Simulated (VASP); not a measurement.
These are vdW-DF2, VASP's PBE PAW potentials (set 64) (plane waves; VASP) values and carry that method's errors.

Input for VASP

INCAR:
```
NELM = 100   # most electronic steps
GGA = ML
ISIF = 2
LCHARG = F
LREAL = F   # projection in real space or not
ZAB_VDW = -1.8867
SIGMA = 0.1
SYSTEM = Rb
ISMEAR = 1   # Methfessel-Paxton
ALGO = Normal
AGGAC = 0.0
LWAVE = F
EDIFF = 1E-7
LMAXMIX = 4   # l cut-off of mixed one-centre charges
ENCUT = 520   # plane-wave cut-off (eV)
PREC = Accurate
LASPH = T
LUSE_VDW = T
```

### KPOINTS
```
kpoints
0
G
  9 9 9
0 0 0
```

### POSCAR
```
Rb
2.7220880
 -1.0000000094   1.0000000094   1.0000000094
  1.0000000094  -1.0000000094   1.0000000094
  1.0000000094   1.0000000094  -1.0000000094
Rb
1
Cartesian
  0.0000000000   0.0000000000   0.0000000000
```

POTCAR, in this order: Rb_sv (PBE.64 set). Program: vasp_std.

The resulting files:

### OSZICAR
```
       N       E                     dE             d eps       ncg     rms          rms(c)
DAV:   1     0.426753899981E+02    0.42675E+02   -0.34877E+03   560   0.841E+02
DAV:   2     0.335899161898E+01   -0.39316E+02   -0.38898E+02   592   0.142E+02
DAV:   3     0.109272058910E+01   -0.22663E+01   -0.22655E+01   816   0.367E+01
DAV:   4     0.105001874307E+01   -0.42702E-01   -0.42704E-01   920   0.462E+00
DAV:   5     0.104965295509E+01   -0.36579E-03   -0.36574E-03   896   0.279E-01    0.101E+00
DAV:   6     0.105276126661E+01    0.31083E-02   -0.50888E-03   816   0.553E-01    0.633E-01
DAV:   7     0.105364915931E+01    0.88789E-03   -0.66206E-03   816   0.607E-01    0.102E-01
DAV:   8     0.105357659357E+01   -0.72566E-04   -0.47627E-04   760   0.190E-01    0.193E-02
DAV:   9     0.105354260109E+01   -0.33992E-04   -0.54839E-05   800   0.496E-02    0.504E-03
DAV:  10     0.105352233168E+01   -0.20269E-04   -0.60577E-05   656   0.512E-02    0.343E-03
DAV:  11     0.105351898763E+01   -0.33440E-05   -0.16775E-05   744   0.294E-02    0.128E-03
DAV:  12     0.105351887465E+01   -0.11298E-06   -0.33717E-07   984   0.275E-03    0.540E-04
DAV:  13     0.105351881860E+01   -0.56049E-07   -0.47369E-07   696   0.511E-03
   1 F= 0.10535188E+01 E0= 0.10539375E+01  d E =-.125601E-02
```

OUTCAR:
```
------------------------ aborting loop because EDIFF is reached ----------------------------------------
  FORCE on cell =-STRESS in cart. coord.  units (eV):
  Direction    XX          YY          ZZ          XY          YZ          ZX
  --------------------------------------------------------------------------------------
  Total        0.0924580      0.0924580      0.0924580      0.0000000      0.0000000     -0.0000000
  in kB        1.8360663      1.8360663      1.8360663      0.0000000      0.0000000     -0.0000000
  external PRESSURE =       1.8360663 kB  Pullay stress =       0.0000000 kB
  volume of cell :       80.68
      direct lattice vectors                 reciprocal lattice vectors
    -2.722088026  2.722088026  2.722088026     0.000000000  0.183682524  0.183682524
     2.722088026 -2.722088026  2.722088026     0.183682524  0.000000000  0.183682524
     2.722088026  2.722088026 -2.722088026     0.183682524  0.183682524  0.000000000
 POSITION                                       TOTAL-FORCE (eV/Angst)
 -----------------------------------------------------------------------------------
      0.00000      0.00000      0.00000        -0.000000     -0.000000      0.000000
 -----------------------------------------------------------------------------------
    total drift:                               -0.000000      0.000000      0.000000
  FREE ENERGIE OF THE ION-ELECTRON SYSTEM (eV)
  ---------------------------------------------------
  free  energy   TOTEN  =         1.0535188186 eV

  energy  without entropy=        1.0547748242  energy(sigma->0) =        1.05393749
```
(Selected blocks of OUTCAR.)

File OUTCAR:
```
 val. band max:        0.1812147752   @ k =  -0.3333   0.4444   0.1111

 cond. band min:       0.3205048056   @ k =  -0.4444   0.4444   0.1111


 Fermi energy:         0.2078184915

 k-point     1 :       0.0000    0.0000    0.0000
  band No.  band energies     occupation
      1     -28.7552      2.00000
      2     -12.7203      2.00000
      3     -12.7203      2.00000
      4     -12.7203      2.00000
      5      -1.9389      2.00000
      6       3.7847      0.00000
      7       3.7847      0.00000
      8       3.7847      0.00000

 k-point     2 :       0.1111    0.0000    0.0000
  band No.  band energies     occupation
      1     -28.7543      2.00000
      2     -12.7384      2.00000
      3     -12.7261      2.00000
      4     -12.7203      2.00000
      5      -1.7737      2.00000
      6       3.5828      0.00000
      7       3.6004      0.00000
      8       3.9410      0.00000

 k-point     3 :       0.2222    0.0000    0.0000
  band No.  band energies     occupation
      1     -28.7521      2.00000
      2     -12.7833      2.00000
      3     -12.7407      2.00000
      4     -12.7204      2.00000
      5      -1.3018      2.00000
      6       2.8974      0.00000
      7       3.2296      0.00000
      8       4.4006      0.00000

 k-point     4 :       0.3333    0.0000    0.0000
  band No.  band energies     occupation
      1     -28.7495      2.00000
      2     -12.8332      2.00000
      3     -12.7572      2.00000
      4     -12.7206      2.00000
      5      -0.5970      2.00000
      6       2.1170     -0.00000
      7       2.9030      0.00000
      8       4.6675      0.00000

 k-point     5 :       0.4444    0.0000    0.0000
  band No.  band energies     occupation
      1     -28.7479      2.00000
      2     -12.8651      2.00000
      3     -12.7679      2.00000
      4     -12.7206      2.00000
      5       0.1648      1.65856
      6       1.4129     -0.00000
      7       2.7229      0.00000
...
```

The compound is Rb in the bcc structure. This cell is one point of a volume scan, at 0.94 of the reference volume.
